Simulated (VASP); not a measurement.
Computed with PBE GGA with D4 dispersion, VASP's PBE PAW potentials (set 64) (plane waves; VASP).

Input for VASP

**POSCAR**
```
HgSe
1
    0.0000000000     3.1221442897     3.1221442897
    3.1221442897     0.0000000000     3.1221442897
    3.1221442897     3.1221442897     0.0000000000
Hg Se
1 1
Direct
  0.0000000000   0.0000000000   0.0000000000
  0.2500000000   0.2500000000   0.2500000000
```

**INCAR**
```
ALGO = Normal
EDIFF = 1E-7
ENCUT = 520
GGA = PE
ISIF = 2
ISMEAR = 1
IVDW = 13
LASPH = .True.
LCHARG = .False.
LMAXMIX = 6
LREAL = .False.
LWAVE = .False.
NELM = 100
PREC = Accurate
SIGMA = 0.1
SYSTEM = HgSe
```

KPOINTS:
```
Automatic mesh
0
Gamma
10 10 10
0 0 0
```

POTCAR, in this order: Hg Se (PBE.64 set). Program: vasp_std.

Output

OSZICAR:
```
       N       E                     dE             d eps       ncg     rms          rms(c)
DAV:   1     0.115422563267E+03    0.11542E+03   -0.85203E+03  1222   0.122E+03
DAV:   2     0.886480217818E+00   -0.11454E+03   -0.10834E+03  1332   0.281E+02
DAV:   3    -0.436173602142E+01   -0.52482E+01   -0.52186E+01  1452   0.608E+01
DAV:   4    -0.439254209393E+01   -0.30806E-01   -0.30800E-01  1307   0.481E+00
DAV:   5    -0.439271145412E+01   -0.16936E-03   -0.16936E-03  1472   0.348E-01    0.695E+00
DAV:   6    -0.409674105958E+01    0.29597E+00   -0.62686E-01  1739   0.119E+01    0.550E+00
DAV:   7    -0.408843504024E+01    0.83060E-02   -0.12176E-01  1317   0.286E+00    0.256E+00
DAV:   8    -0.408776016526E+01    0.67487E-03   -0.14348E-02  1267   0.171E+00    0.201E-01
DAV:   9    -0.408760240458E+01    0.15776E-03   -0.21147E-03  1427   0.713E-01    0.751E-02
DAV:  10    -0.408760511509E+01   -0.27105E-05   -0.20012E-04  1282   0.204E-01    0.330E-02
DAV:  11    -0.408762221770E+01   -0.17103E-04   -0.53795E-05  1277   0.843E-02    0.126E-02
DAV:  12    -0.408762000645E+01    0.22112E-05   -0.11763E-05  1337   0.512E-02    0.515E-03
DAV:  13    -0.408762030959E+01   -0.30313E-06   -0.17304E-06  1272   0.879E-03    0.317E-03
DAV:  14    -0.408762021872E+01    0.90869E-07   -0.14307E-07  1078   0.424E-03
   1 F= -.47250155E+01 E0= -.47250792E+01  d E =0.191008E-03
```

**OUTCAR**
```
------------------------ aborting loop because EDIFF is reached ----------------------------------------
  Edisp (eV):   -0.63740
  FORCE on cell =-STRESS in cart. coord.  units (eV):
  Direction    XX          YY          ZZ          XY          YZ          ZX
  --------------------------------------------------------------------------------------
  Total      -0.51228    -0.51228    -0.51228     0.00000     0.00000    -0.00000
  in kB     -13.48428   -13.48428   -13.48428     0.00000     0.00000    -0.00000
  external pressure =      -13.48 kB  Pullay stress =        0.00 kB
  volume of cell :       60.87
      direct lattice vectors                 reciprocal lattice vectors
     0.000000000  3.122144290  3.122144290    -0.160146346  0.160146346  0.160146346
     3.122144290  0.000000000  3.122144290     0.160146346 -0.160146346  0.160146346
     3.122144290  3.122144290  0.000000000     0.160146346  0.160146346 -0.160146346
  FREE ENERGIE OF THE ION-ELECTRON SYSTEM (eV)
  ---------------------------------------------------
  free  energy   TOTEN  =        -4.7250155432 eV

  energy  without entropy=       -4.7252065508  energy(sigma->0) =       -4.72507921
```
(Selected blocks of OUTCAR.)

The compound is HgSe in the zinc blende structure. This cell is one point of a volume scan, at 1.03 of the reference volume.
